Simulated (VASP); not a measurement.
Method: PBE GGA, VASP's PBE PAW potentials (set 64) (plane waves; VASP).

A VASP calculation is set up with these files.

INCAR:
```
! general
SYSTEM  = SrO(110) slab
PREC    = Normal
ENCUT   = 450
LREAL   = .FALSE.
LASPH   = .TRUE.

! electronic loop
EDIFF   = 1E-6
NELM    = 100   ! most electronic steps
NELMIN  = 4
ALGO    = Normal
LMAXMIX = 4   ! l cut-off of mixed one-centre charges

! smearing
ISMEAR  = 0   ! Gaussian
SIGMA   = 0.05   ! width (eV)

! functional
GGA     = PE   ! PBE

! output
LWAVE   = .FALSE.
LCHARG  = .FALSE.
LORBIT  = 11   ! lm-projected
LVHAR   = .TRUE.

! other
LDIPOL  = .TRUE.
IDIPOL  = 3
DIPOL   = 0.5 0.5 0.5
```

**POSCAR**
```
SrO(110) slab
1
    3.6806099520     0.0000000000     0.0000000000
    0.0000000000     5.2051684990     0.0000000000
    0.0000000000     0.0000000000    29.8537435842
Sr O
8 8
Direct
  0.0000000000   0.0000000000   0.2867616272
  0.5000000000   0.5000000000   0.3428923591
  0.0000000000   0.0000000000   0.4078496222
  0.5000000000   0.5000000000   0.4686052408
  0.0000000000   0.0000000000   0.5313947592
  0.5000000000   0.5000000000   0.5921503778
  0.0000000000   0.0000000000   0.6571076409
  0.5000000000   0.5000000000   0.7132383728
  0.5000000000   0.0000000000   0.3402157205
  0.0000000000   0.5000000000   0.2904489847
  0.5000000000   0.0000000000   0.4667952596
  0.0000000000   0.5000000000   0.4099871978
  0.5000000000   0.0000000000   0.5900128022
  0.0000000000   0.5000000000   0.5332047404
  0.5000000000   0.0000000000   0.7095510153
  0.0000000000   0.5000000000   0.6597842795
```

KPOINTS:
```
Regular mesh
0
G
 6 4 1
```

POTCAR, in this order: Sr_sv O (PBE.64 set). Program: vasp_std. Read from the step before: WAVECAR.

The resulting files:

File OUTCAR:
```
 ion  position               nearest neighbor table
   1  0.000  0.000  0.287-   9 2.44   9 2.44  10 2.60  10 2.60   2 3.60   2 3.60   2 3.60   2 3.60
                             3 3.61
   2  0.500  0.500  0.343-  10 2.42  10 2.42   9 2.60   9 2.60  12 2.72  12 2.72   1 3.60   1 3.60
                             1 3.60   1 3.60   3 3.73   3 3.73   3 3.73   3 3.73   4 3.75
   3  0.000  0.000  0.408-  11 2.55  11 2.55  12 2.60  12 2.60   9 2.73   9 2.73   1 3.61   4 3.67
                             4 3.67   4 3.67   4 3.67   5 3.69   2 3.73   2 3.73   2 3.73   2 3.73
   4  0.500  0.500  0.469-  12 2.54  12 2.54  11 2.60  11 2.60  14 2.67  14 2.67   3 3.67   3 3.67
                             3 3.67   3 3.67   6 3.69   5 3.70   5 3.70   5 3.70   5 3.70   2 3.75
   5  0.000  0.000  0.531-  13 2.54  13 2.54  14 2.60  14 2.60  11 2.67  11 2.67   6 3.67   6 3.67
                             6 3.67   6 3.67   3 3.69   4 3.70   4 3.70   4 3.70   4 3.70   7 3.75
   6  0.500  0.500  0.592-  14 2.55  14 2.55  13 2.60  13 2.60  16 2.73  16 2.73   8 3.61   5 3.67
                             5 3.67   5 3.67   5 3.67   4 3.69   7 3.73   7 3.73   7 3.73   7 3.73
   7  0.000  0.000  0.657-  15 2.42  15 2.42  16 2.60  16 2.60  13 2.72  13 2.72   8 3.60   8 3.60
                             8 3.60   8 3.60   6 3.73   6 3.73   6 3.73   6 3.73   5 3.75
   8  0.500  0.500  0.713-  16 2.44  16 2.44  15 2.60  15 2.60   7 3.60   7 3.60   7 3.60   7 3.60
                             6 3.61
   9  0.500  0.000  0.340-   1 2.44   1 2.44   2 2.60   2 2.60   3 2.73   3 2.73
  10  0.000  0.500  0.290-   2 2.42   2 2.42   1 2.60   1 2.60
  11  0.500  0.000  0.467-   3 2.55   3 2.55   4 2.60   4 2.60   5 2.67   5 2.67
  12  0.000  0.500  0.410-   4 2.54   4 2.54   3 2.60   3 2.60   2 2.72   2 2.72
  13  0.500  0.000  0.590-   5 2.54   5 2.54   6 2.60   6 2.60   7 2.72   7 2.72
  14  0.000  0.500  0.533-   6 2.55   6 2.55   5 2.60   5 2.60   4 2.67   4 2.67
  15  0.500  0.000  0.710-   7 2.42   7 2.42   8 2.60   8 2.60
  16  0.000  0.500  0.660-   8 2.44   8 2.44   7 2.60   7 2.60   6 2.73   6 2.73
  LATTYP: Found a simple orthorhombic cell.
 ALAT       =     3.6806099520
 B/A-ratio  =     1.4142135589
 C/A-ratio  =     8.1110859269
 Subroutine PRICEL returns:
 Original cell was already a primitive cell.
 Subroutine GETGRP returns: Found  8 space group operations
The static configuration has the point symmetry C_2v.
 The point group associated with its full space group is D_2h.
The dynamic configuration has the point symmetry C_2v.
 Subroutine INISYM returns: Found  8 space group operations
 Subroutine IBZKPT returns following result:
 Found     12 irreducible k-points:

 Following reciprocal coordinates:
            Coordinates               Weight
  0.000000  0.000000  0.000000      1.000000
  0.166667  0.000000  0.000000      2.000000
  0.333333  0.000000  0.000000      2.000000
  0.500000  0.000000  0.000000      1.000000
  0.000000  0.250000  0.000000      2.000000
  0.166667  0.250000  0.000000      4.000000
  0.333333  0.250000  0.000000      4.000000
  0.500000  0.250000  0.000000      2.000000
  0.000000  0.500000  0.000000      1.000000
  0.166667  0.500000  0.000000      2.000000
  0.333333  0.500000  0.000000      2.000000
  0.500000  0.500000  0.000000      1.000000
   k-points           NKPTS =     12   k-points in BZ     NKDIM =     12   number of bands    NBANDS=     76
   number of dos      NEDOS =    301   number of ions     NIONS =     16
   total plane-waves  NPLWV =  89600
   dimension x,y,z NGX =    20 NGY =   28 NGZ =  160
   dimension x,y,z NGXF=    40 NGYF=   56 NGZF=  320
   ions per type =               8   8
   PREC   = normal    normal or accurate (medium, high low for compatibility)
   ISTART =      1    job   : 0-new  1-cont  2-samecut
   ICHARG =      0    charge: 1-file 2-atom 10-const
   ISPIN  =      1    spin polarized calculation?
   LNONCOLLINEAR =      F non collinear calculations
   LSORBIT =      F    spin-orbit coupling
   INIWAV =      1    electr: 0-lowe 1-rand  2-diag
   ENCUT  =  450.0 eV  33.07 Ry    5.75 a.u.   6.37  9.00 51.64*2*pi/ulx,y,z
   NELM   =    100;   NELMIN=  4; NELMDL=  0     # of ELM steps
   EDIFF  = 0.1E-05   stopping-criterion for ELM
   LREAL  =      F    real-space projection
   NLSPLINE    = F    spline interpolate recip. space projectors
   LMAXMIX     =    4 max onsite mixed and CHGCAR
   VOSKOWN=      0    Vosko Wilk Nusair interpolation
   EDIFFG = 0.1E-04   stopping-criterion for IOM
   NSW    =      0    number of steps for IOM
...
```

OSZICAR:
```
       N       E                     dE             d eps       ncg     rms          rms(c)
DAV:   1    -0.937493360201E+02   -0.93749E+02   -0.37370E-05  2212   0.347E-02    0.196E-02
DAV:   2    -0.937493353969E+02    0.62317E-06   -0.26526E-05  2040   0.173E-02    0.670E-03
DAV:   3    -0.937493347607E+02    0.63620E-06   -0.26955E-06  1488   0.869E-03    0.312E-03
DAV:   4    -0.937493344949E+02    0.26578E-06   -0.19778E-06  1404   0.839E-03
   1 F= -.93749334E+02 E0= -.93749334E+02  d E =-.590168E-22
```

**OUTCAR**
```
------------------------ aborting loop because EDIFF is reached ----------------------------------------
  FORCE on cell =-STRESS in cart. coord.  units (eV):
  Direction    XX          YY          ZZ          XY          YZ          ZX
  --------------------------------------------------------------------------------------
  Total        3.2639166     -8.6659240     -1.8897149      0.0000000      0.0000000      0.0000000
  in kB        9.1431586    -24.2757173     -5.2936289      0.0000000      0.0000000      0.0000000
  external PRESSURE =      -6.8087292 kB  Pullay stress =       0.0000000 kB
  volume of cell :      571.94
      direct lattice vectors                 reciprocal lattice vectors
     3.680609952  0.000000000  0.000000000     0.271694098  0.000000000  0.000000000
     0.000000000  5.205168499  0.000000000     0.000000000  0.192116739  0.000000000
     0.000000000  0.000000000 29.853743584     0.000000000  0.000000000  0.033496637
 POSITION                                       TOTAL-FORCE (eV/Angst)
 -----------------------------------------------------------------------------------
      0.00000      0.00000      8.56091         0.000000      0.000000     -0.003431
      1.84030      2.60258     10.23662         0.000000      0.000000      0.004461
      0.00000      0.00000     12.17584         0.000000      0.000000      0.026250
      1.84030      2.60258     13.98962         0.000000      0.000000      0.003658
      0.00000      0.00000     15.86412         0.000000      0.000000     -0.003658
      1.84030      2.60258     17.67791         0.000000      0.000000     -0.026250
      0.00000      0.00000     19.61712         0.000000      0.000000     -0.004461
      1.84030      2.60258     21.29284         0.000000      0.000000      0.003431
      1.84030      0.00000     10.15671         0.000000      0.000000      0.014866
      0.00000      2.60258      8.67099         0.000000      0.000000      0.015824
      1.84030      0.00000     13.93559         0.000000      0.000000      0.003088
      0.00000      2.60258     12.23965         0.000000      0.000000      0.001818
      1.84030      0.00000     17.61409         0.000000      0.000000     -0.001818
      0.00000      2.60258     15.91816         0.000000      0.000000     -0.003088
      1.84030      0.00000     21.18275         0.000000      0.000000     -0.015824
      0.00000      2.60258     19.69703         0.000000      0.000000     -0.014866
 -----------------------------------------------------------------------------------
    total drift:                                0.000000      0.000000      0.000000
  FREE ENERGIE OF THE ION-ELECTRON SYSTEM (eV)
  ---------------------------------------------------
  free  energy   TOTEN  =       -93.7493344949 eV

  energy  without entropy=      -93.7493344949  energy(sigma->0) =      -93.74933449

 total charge

# of ion       s       p       d       tot
------------------------------------------
    1        2.017   5.767   0.265   8.049
    2        2.018   5.809   0.274   8.101
    3        2.014   5.798   0.238   8.049
    4        2.015   5.803   0.245   8.063
    5        2.015   5.803   0.245   8.063
    6        2.014   5.798   0.238   8.049
    7        2.018   5.809   0.274   8.101
    8        2.017   5.767   0.265   8.049
    9        1.563   3.420   0.000   4.983
   10        1.567   3.380   0.000   4.947
   11        1.561   3.412   0.000   4.973
   12        1.562   3.406   0.000   4.967
   13        1.562   3.406   0.000   4.967
   14        1.561   3.412   0.000   4.973
   15        1.567   3.380   0.000   4.947
   16        1.563   3.420   0.000   4.983
--------------------------------------------------
tot         28.631  73.589   2.043 104.263
```
(Selected blocks of OUTCAR.)

At this cut-off the stress carries a Pulay error, which pulls relaxed volumes low.

The cell is a thin slab with vacuum, built from SrO (rock salt): (110) face.
